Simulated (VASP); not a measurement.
These are HSE06 screened hybrid, VASP's PBE PAW potentials (set 64) (plane waves; VASP) values and carry that method's errors.

A VASP calculation is set up with these files.

**POSCAR**
```
Ga36N35
1
    4.8683178927    -8.4321738171     0.0000000000
    4.8683178927     8.4321738171     0.0000000000
    0.0000000000     0.0000000000    10.5562839806
Ga N
36 35
Direct
  0.2211733574   0.1101998994   0.2501672465
  0.1113054424   0.2222272395   0.0000471945
  0.2221127816   0.1110956125   0.7494099422
  0.1099446872   0.2216243444   0.5005311676
  0.2213995550   0.4435140005   0.2503245397
  0.1111526399   0.5554715599   0.0003805768
  0.2221445538   0.4444063954   0.7499670134
  0.1113875990   0.5562760071   0.5006210993
  0.2223066109   0.7775229138   0.2504050136
  0.1110397216   0.8888878797   0.0003461669
  0.2222318488   0.7778574332   0.7500971932
  0.1113643264   0.8886379939   0.5003715322
  0.5559330207   0.1097637952   0.2500618947
  0.4445292221   0.2220958698   0.0002958403
  0.5554896998   0.1109480869   0.7494212654
  0.4441352415   0.2215228676   0.4996545970
  0.5557359877   0.4432886323   0.2444719592
  0.4447402282   0.5551363251   0.0007746257
  0.5554595754   0.4442141682   0.7512313215
  0.4432632238   0.5564591779   0.5005297460
  0.5560563177   0.7780461279   0.2503189587
  0.4446392335   0.8887425843   0.0002614236
  0.5555789423   0.7777314240   0.7500972306
  0.4435368733   0.8885456374   0.5004672626
  0.8888047297   0.1104581378   0.2502921854
  0.7776582296   0.2221002182   0.0001345021
  0.8887340579   0.1108213916   0.7503654546
  0.7782453544   0.2214820993   0.5003758933
  0.8896893461   0.4434889662   0.2501267379
  0.7776944696   0.5552915516   0.0005103243
  0.8890160892   0.4442349811   0.7498401763
  0.7792336654   0.5558090241   0.5002464184
  0.8892628079   0.7779640835   0.2503192095
  0.7777871460   0.8885523518   0.0003705198
  0.8888229793   0.7776168177   0.7498502502
  0.7778657305   0.8891552814   0.5007040427
  0.2231035420   0.1125349513   0.4380752937
  0.1110303866   0.2218329329   0.1875943881
  0.2230621955   0.1112843206   0.9376263867
  0.1109053911   0.2222114037   0.6881696357
  0.2227644214   0.4437924844   0.4382850367
  0.1113729452   0.5552153193   0.1880509542
  0.2233352039   0.4450684459   0.9380970406
  0.1110833333   0.5554654708   0.6882897022
  0.2220523180   0.7777136437   0.4379669677
  0.1109269629   0.8884809776   0.1880533631
  0.2222336518   0.7777882993   0.9378512603
  0.1108347894   0.8888950957   0.6880615376
  0.5559295934   0.1122758671   0.4380452578
  0.4444727182   0.2216899286   0.1898078586
  0.5549591698   0.1110634723   0.9376441026
  0.4451298104   0.2235642240   0.6866979271
  0.4448901568   0.5544522403   0.1904229101
  0.5556600702   0.4440880805   0.9392366734
  0.4450566739   0.5547761745   0.6874297756
  0.5558001372   0.7767143760   0.4382144915
  0.4446131152   0.8882827522   0.1879503107
  0.5550043869   0.7765604708   0.9381572765
  0.4446589599   0.8887653321   0.6881384123
  0.8887017503   0.1106071541   0.4378717565
  0.7777987835   0.2216792154   0.1876811579
  0.8888225619   0.1108176890   0.9379433337
  0.7778170925   0.2220678334   0.6880317829
  0.8876707446   0.4437423585   0.4381957669
  0.7774217215   0.5545868694   0.1900832904
  0.8887752207   0.4448879978   0.9379837817
  0.7763330482   0.5546195464   0.6873054263
  0.8872842048   0.7764709611   0.4382857601
  0.7778482771   0.8883172723   0.1878199727
  0.8885449221   0.7766971051   0.9379637632
  0.7776124443   0.8885538536   0.6883311189
```

KPOINTS:
```
Automatic mesh
0
Gamma
1 1 1
0 0 0
```

**INCAR**
```
! general
SYSTEM    =  Ga36N35
PREC      =  Normal
ENCUT     =  400   ! plane-wave cut-off (eV)
LREAL     =  Auto   ! projection in real space or not
LASPH     =  T   ! aspherical one-centre terms
ISYM      =  0
NELECT    =  281.0

! electronic loop
EDIFF     =  1E-5   ! SCF stop (eV)
NELM      =  50   ! most electronic steps
NELMIN    =  4
ALGO      =  Normal   ! blocked Davidson
LMAXMIX   =  4

! smearing
ISMEAR    =  0
SIGMA     =  0.05   ! width (eV)

! functional
GGA       =  PE   ! PBE
LHFCALC   =  T
AEXX      =  0.25
HFSCREEN  =  0.2   ! 1/Angstrom
PRECFOCK  =  Fast

! spin
ISPIN     =  2
MAGMOM    =  71*0.0423
NUPDOWN   =  3

! ions
ISIF      =  0

! output
LWAVE     =  F
LCHARG    =  F
LORBIT    =  10
```

POTCAR, in this order: Ga N (PBE.64 set). Program: vasp_gam. Read from the step before: WAVECAR.

Output

### OUTCAR
```
 ion  position               nearest neighbor table
   1  0.221  0.110  0.250-  46 1.98  38 1.98  37 1.98  50 1.99  10 3.23  33 3.23  12 3.24  16 3.24
                             2 3.24  25 3.24  14 3.24   4 3.24   5 3.24   9 3.24  17 3.25  13 3.26
   2  0.111  0.222  0.000-  38 1.98  62 1.99  43 1.99  39 1.99   5 3.23  27 3.24   1 3.24   7 3.24
                            25 3.24   3 3.24  18 3.24  10 3.24  14 3.25   6 3.25  26 3.25  34 3.25
   3  0.222  0.111  0.749-  48 1.98  40 1.98  39 1.99  52 1.99   4 3.23  12 3.23  16 3.23   2 3.24
                            19 3.24  10 3.24  27 3.24   7 3.25  11 3.25  14 3.25  35 3.25  15 3.25
   4  0.110  0.222  0.501-  60 1.98  40 1.98  41 1.99  37 1.99  28 3.23   3 3.23  27 3.23  25 3.23
                             7 3.23  36 3.24   5 3.24   1 3.24  12 3.25   8 3.25  20 3.25  16 3.25
   5  0.221  0.444  0.250-  42 1.98  38 1.98  41 1.98  53 1.99  29 3.23   2 3.23   6 3.24  20 3.24
                             4 3.24  18 3.24  25 3.24   8 3.24   1 3.24   9 3.25  17 3.26  21 3.26
   6  0.111  0.555  0.000-  42 1.98  47 1.99  66 1.99  43 1.99  29 3.23   9 3.24   5 3.24   7 3.24
                            11 3.24  31 3.24   2 3.25  30 3.25  22 3.25  26 3.25  10 3.25  18 3.25
   7  0.222  0.444  0.750-  44 1.98  40 1.98  43 1.99  55 1.99  20 3.23   8 3.23   4 3.23   2 3.24
                             6 3.24  31 3.24   3 3.25  18 3.25  23 3.25  11 3.25  19 3.25  27 3.25
   8  0.111  0.556  0.501-  45 1.98  44 1.98  64 2.00  41 2.00  11 3.23  20 3.23  31 3.23  32 3.23
                             7 3.23   9 3.23  24 3.23  12 3.24  29 3.24   5 3.24   4 3.25  28 3.25
   9  0.222  0.778  0.250-  45 1.98  42 1.99  46 1.99  57 1.99  24 3.23   8 3.23  12 3.24   6 3.24
                            22 3.24  10 3.24  13 3.24   1 3.24  33 3.24  29 3.25  21 3.25   5 3.25
  10  0.111  0.889  0.000-  46 1.98  47 1.99  70 1.99  39 1.99   1 3.23  33 3.23  11 3.24   9 3.24
                            35 3.24  34 3.24   2 3.24   3 3.24  14 3.25  30 3.25   6 3.25  22 3.25
  11  0.222  0.778  0.750-  47 1.98  44 1.99  59 1.99  48 1.99  24 3.23   8 3.23  12 3.23  10 3.24
                            22 3.24   6 3.24  15 3.24  35 3.25   3 3.25   7 3.25  23 3.25  31 3.25
  12  0.111  0.889  0.500-  48 1.98  45 1.98  37 2.00  68 2.00   3 3.23  11 3.23  35 3.23  24 3.23
                             1 3.24   9 3.24   8 3.24  33 3.24  32 3.24  16 3.24   4 3.25  36 3.25
  13  0.556  0.110  0.250-  57 1.98  61 1.98  49 1.98  50 1.99  22 3.23  21 3.23  26 3.23  24 3.24
                            25 3.24  16 3.24  28 3.24   9 3.24  14 3.24  17 3.25  29 3.25   1 3.26
  14  0.445  0.222  0.000-  54 1.98  51 1.98  39 1.98  50 2.00  17 3.18  19 3.23   1 3.24  18 3.24
                            13 3.24  26 3.24  15 3.24  30 3.24   2 3.25   3 3.25  10 3.25  22 3.25
  15  0.555  0.111  0.749-  59 1.98  63 1.98  51 1.99  52 1.99  24 3.23  28 3.23  16 3.23  26 3.24
                            14 3.24  22 3.24  11 3.24  23 3.24  19 3.25  27 3.25  31 3.25   3 3.25
  16  0.444  0.222  0.500-  37 1.97  49 1.97  52 1.97  15 3.23   3 3.23   1 3.24  24 3.24  13 3.24
                            12 3.24  19 3.25  28 3.25   4 3.25  32 3.26  20 3.27  17 3.28
  17  0.556  0.443  0.244-  65 1.96  50 1.96  53 1.96  14 3.18  30 3.18  18 3.19  13 3.25   1 3.25
                            29 3.25  33 3.25   5 3.26  21 3.26  16 3.28  32 3.29  20 3.31
  18  0.445  0.555  0.001-  58 1.98  43 1.98  54 1.98  53 2.00  17 3.19  19 3.23  21 3.24   5 3.24
                            30 3.24  14 3.24   2 3.24  23 3.24  34 3.24   7 3.25  22 3.25   6 3.25
  19  0.555  0.444  0.751-  67 1.98  55 1.98  52 1.98  54 1.98  14 3.23  18 3.23  30 3.23   3 3.24
                            15 3.25  35 3.25   7 3.25  23 3.25  31 3.25  16 3.25  32 3.25  20 3.25
  20  0.443  0.556  0.501-  56 1.97  41 1.97  55 1.97   7 3.23  23 3.23   8 3.23  24 3.23  21 3.24
                             5 3.24  36 3.25   4 3.25  19 3.25  16 3.27  32 3.27  17 3.31
  21  0.556  0.778  0.250-  57 1.98  69 1.98  56 1.98  53 1.99  13 3.23  34 3.23  20 3.24  18 3.24
                            22 3.24  36 3.24  25 3.24  24 3.24  33 3.24   9 3.25   5 3.26  17 3.26
  22  0.445  0.889  0.000-  57 1.98  47 1.99  51 1.99  58 1.99  13 3.23  21 3.24  23 3.24   9 3.24
                            11 3.24  15 3.24  26 3.24  34 3.24   6 3.25  14 3.25  18 3.25  10 3.25
  23  0.556  0.778  0.750-  71 1.98  59 1.98  58 1.99  55 1.99  20 3.23  36 3.23  24 3.24  22 3.24
                            34 3.24  27 3.24  18 3.24  15 3.24  35 3.25   7 3.25  11 3.25  19 3.25
  24  0.444  0.889  0.500-  45 1.98  59 1.98  49 2.00  56 2.00  15 3.23  11 3.23  20 3.23   9 3.23
                             8 3.23  12 3.23  13 3.24  23 3.24  16 3.24  21 3.24  28 3.25  36 3.25
  25  0.889  0.110  0.250-  60 1.98  69 1.99  61 1.99  38 1.99   4 3.23  28 3.23  34 3.23  36 3.24
                             1 3.24  13 3.24  21 3.24  29 3.24  33 3.24   2 3.24   5 3.24  26 3.24
  26  0.778  0.222  0.000-  61 1.98  62 1.99  66 1.99  51 1.99  29 3.23  13 3.23  27 3.24  31 3.24
                            25 3.24  15 3.24  14 3.24  30 3.24  22 3.24   6 3.25   2 3.25  34 3.25
  27  0.889  0.111  0.750-  62 1.98  40 1.99  71 1.99  63 1.99   4 3.23  36 3.23  28 3.23  26 3.24
                             2 3.24  34 3.24  23 3.24   3 3.24  35 3.24  31 3.24  15 3.25   7 3.25
  28  0.778  0.221  0.500-  60 1.98  63 1.98  64 1.99  49 1.99   4 3.23  15 3.23  27 3.23  36 3.23
                            25 3.23  31 3.23  29 3.24  13 3.24  24 3.25  32 3.25   8 3.25  16 3.25
  29  0.890  0.443  0.250-  42 1.98  61 1.98  64 1.99  65 1.99   5 3.23   6 3.23  26 3.23  28 3.24
                            25 3.24   8 3.24  32 3.24  30 3.24   9 3.25  13 3.25  17 3.25  33 3.26
  30  0.778  0.555  0.001-  70 1.98  66 1.98  54 1.98  65 2.00  17 3.18  19 3.23  33 3.24  29 3.24
                            18 3.24  35 3.24  31 3.24  26 3.24  14 3.24  34 3.24   6 3.25  10 3.25
  31  0.889  0.444  0.750-  44 1.98  63 1.98  66 1.99  67 1.99  32 3.23   8 3.23  28 3.23  26 3.24
                             6 3.24   7 3.24  30 3.24  27 3.24  15 3.25  11 3.25  35 3.25  19 3.25
  32  0.779  0.556  0.500-  64 1.97  68 1.97  67 1.97  31 3.23  35 3.23   8 3.23  33 3.24  12 3.24
                            29 3.24  28 3.25  36 3.25  19 3.25  16 3.26  20 3.27  17 3.29
  33  0.889  0.778  0.250-  46 1.98  69 1.98  68 1.98  65 1.99   1 3.23  10 3.23  34 3.24  32 3.24
                            12 3.24  30 3.24  25 3.24  36 3.24  21 3.24   9 3.24  17 3.25  29 3.26
  34  0.778  0.889  0.000-  69 1.98  62 1.99  70 1.99  58 1.99  21 3.23  25 3.23  33 3.24  27 3.24
                            23 3.24  35 3.24  10 3.24  30 3.24  18 3.24  22 3.24   2 3.25  26 3.25
  35  0.889  0.778  0.750-  48 1.98  71 1.98  70 1.99  67 1.99  36 3.23  32 3.23  12 3.23  34 3.24
                            10 3.24  30 3.24  27 3.24  11 3.25  23 3.25   3 3.25  19 3.25  31 3.25
  36  0.778  0.889  0.501-  71 1.98  60 1.98  56 1.99  68 1.99  35 3.23  27 3.23  23 3.23  28 3.23
                             4 3.24  25 3.24  21 3.24  33 3.24  20 3.25  12 3.25  24 3.25  32 3.25
  37  0.223  0.113  0.438-  16 1.97   1 1.98   4 1.99  12 2.00
  38  0.111  0.222  0.188-   2 1.98   5 1.98   1 1.98  25 1.99
...
```

File OSZICAR:
```
       N       E                     dE             d eps       ncg     rms          rms(c)
DAV:   1    -0.518039560917E+03   -0.51804E+03   -0.21861E+01   720   0.123E+01    0.942E+00
DAV:   2    -0.518198110443E+03   -0.15855E+00   -0.77619E-01   837   0.160E+00    0.646E+00
DAV:   3    -0.518152936795E+03    0.45174E-01   -0.37011E-02   846   0.491E-01    0.376E+00
DAV:   4    -0.518133197151E+03    0.19740E-01   -0.15335E-02   846   0.235E-01    0.214E+00
DAV:   5    -0.518126933331E+03    0.62638E-02   -0.51766E-03   837   0.147E-01    0.119E+00
DAV:   6    -0.518124804518E+03    0.21288E-02   -0.12846E-03   837   0.844E-02    0.660E-01
DAV:   7    -0.518124014315E+03    0.79020E-03   -0.38023E-04   837   0.607E-02    0.367E-01
DAV:   8    -0.518123797071E+03    0.21724E-03   -0.27080E-04   828   0.409E-02    0.200E-01
DAV:   9    -0.518123718790E+03    0.78281E-04   -0.48451E-05   792   0.212E-02    0.113E-01
DAV:  10    -0.518123698622E+03    0.20168E-04   -0.56042E-05   765   0.190E-02    0.604E-02
DAV:  11    -0.518123694979E+03    0.36432E-05   -0.85818E-06   414   0.839E-03
   1 F= -.51812369E+03 E0= -.51812369E+03  d E =-.677529E-09  mag=     3.0000
```

### OUTCAR
```
------------------------ aborting loop because EDIFF is reached ----------------------------------------
  volume of cell :      866.68
      direct lattice vectors                 reciprocal lattice vectors
     4.868317893 -8.432173817  0.000000000     0.102704879 -0.059296690  0.000000000
     4.868317893  8.432173817  0.000000000     0.102704879  0.059296690  0.000000000
     0.000000000  0.000000000 10.556283981     0.000000000  0.000000000  0.094730305
  FREE ENERGIE OF THE ION-ELECTRON SYSTEM (eV)
  ---------------------------------------------------
  free  energy   TOTEN  =      -518.1236949790 eV

  energy  without entropy=     -518.1236949783  energy(sigma->0) =     -518.12369498

  exchange ACFDT corr.  =         0.00000000  see jH, gK, PRB 81, 115126

 total charge

# of ion       s       p       d       tot
------------------------------------------
    1        1.014   1.377   0.374   2.765
    2        1.015   1.370   0.366   2.751
    3        1.013   1.373   0.369   2.755
    4        1.013   1.381   0.377   2.771
    5        1.014   1.376   0.374   2.764
    6        1.015   1.373   0.367   2.755
    7        1.013   1.373   0.369   2.756
    8        1.017   1.363   0.365   2.746
    9        1.015   1.374   0.372   2.761
   10        1.015   1.372   0.367   2.754
   11        1.015   1.377   0.371   2.762
   12        1.017   1.361   0.364   2.743
   13        1.014   1.377   0.375   2.766
   14        1.014   1.374   0.371   2.759
   15        1.013   1.373   0.369   2.755
   16        1.041   1.241   0.289   2.571
   17        1.031   1.263   0.310   2.604
   18        1.014   1.372   0.370   2.756
   19        1.017   1.384   0.379   2.780
   20        1.042   1.242   0.291   2.576
   21        1.014   1.376   0.374   2.764
   22        1.015   1.373   0.367   2.755
   23        1.014   1.374   0.370   2.758
   24        1.017   1.362   0.365   2.744
   25        1.015   1.377   0.371   2.763
   26        1.015   1.369   0.366   2.750
   27        1.014   1.382   0.371   2.767
   28        1.013   1.381   0.377   2.770
   29        1.014   1.376   0.374   2.765
   30        1.014   1.373   0.371   2.758
   31        1.013   1.373   0.369   2.756
   32        1.042   1.242   0.290   2.574
   33        1.014   1.376   0.374   2.765
   34        1.015   1.371   0.367   2.753
   35        1.013   1.374   0.370   2.757
   36        1.013   1.380   0.377   2.770
   37        1.242   2.420   0.000   3.662
   38        1.240   2.430   0.000   3.670
   39        1.242   2.422   0.000   3.664
   40        1.240   2.429   0.000   3.669
   41        1.242   2.420   0.000   3.662
   42        1.239   2.433   0.000   3.672
   43        1.242   2.423   0.000   3.665
   44        1.240   2.431   0.000   3.671
   45        1.238   2.437   0.000   3.675
   46        1.239   2.433   0.000   3.672
   47        1.244   2.420   0.000   3.663
   48        1.240   2.431   0.000   3.671
   49        1.242   2.420   0.000   3.662
   50        1.240   2.430   0.000   3.670
   51        1.242   2.422   0.000   3.664
   52        1.238   2.428   0.000   3.666
   53        1.240   2.429   0.000   3.669
   54        1.241   2.432   0.000   3.673
   55        1.238   2.428   0.000   3.667
   56        1.242   2.421   0.000   3.663
   57        1.239   2.433   0.000   3.672
   58        1.242   2.423   0.000   3.665
   59        1.240   2.431   0.000   3.671
   60        1.237   2.439   0.000   3.676
   61        1.240   2.430   0.000   3.670
   62        1.243   2.423   0.000   3.665
   63        1.240   2.429   0.000   3.669
   64        1.242   2.420   0.000   3.662
   65        1.240   2.430   0.000   3.670
   66        1.242   2.423   0.000   3.665
   67        1.238   2.428   0.000   3.666
   68        1.242   2.420   0.000   3.662
   69        1.240   2.431   0.000   3.671
   70        1.242   2.423   0.000   3.665
   71        1.240   2.429   0.000   3.670
--------------------------------------------------
tot         80.038 133.904  13.044 226.987

 magnetization (x)

# of ion       s       p       d       tot
------------------------------------------
    1        0.007  -0.001   0.007   0.012
    2        0.002  -0.003   0.013   0.012
    3        0.002  -0.006   0.009   0.005
    4        0.007  -0.003   0.004   0.008
    5        0.007  -0.001   0.007   0.012
    6        0.003  -0.005   0.012   0.010
    7        0.003  -0.006   0.009   0.005
    8        0.000  -0.003   0.003   0.001
    9        0.007  -0.000   0.008   0.015
   10        0.003  -0.005   0.012   0.010
   11        0.003  -0.005   0.010   0.009
   12        0.000  -0.003   0.003   0.001
   13        0.007  -0.001   0.007   0.012
   14        0.002  -0.004   0.010   0.008
...
```
(Selected blocks of OUTCAR.)

The cell is charged, with a uniform compensating background. The supercell is sampled at Γ alone, which is coarse: total energies, pressure and levels can be off, energies of defects by several tenths of an eV.

The cell is a supercell with a defect, built from GaN (wurtzite): vac_N, charge +2. NUPDOWN holds the total moment at 3 μB. This is an excited high-spin state, not the defect's ground state: the highest filled spin-up level (4.56 eV) lies above the lowest empty spin-down level (1.98 eV). The cell's shape comes from a PBE relaxation.
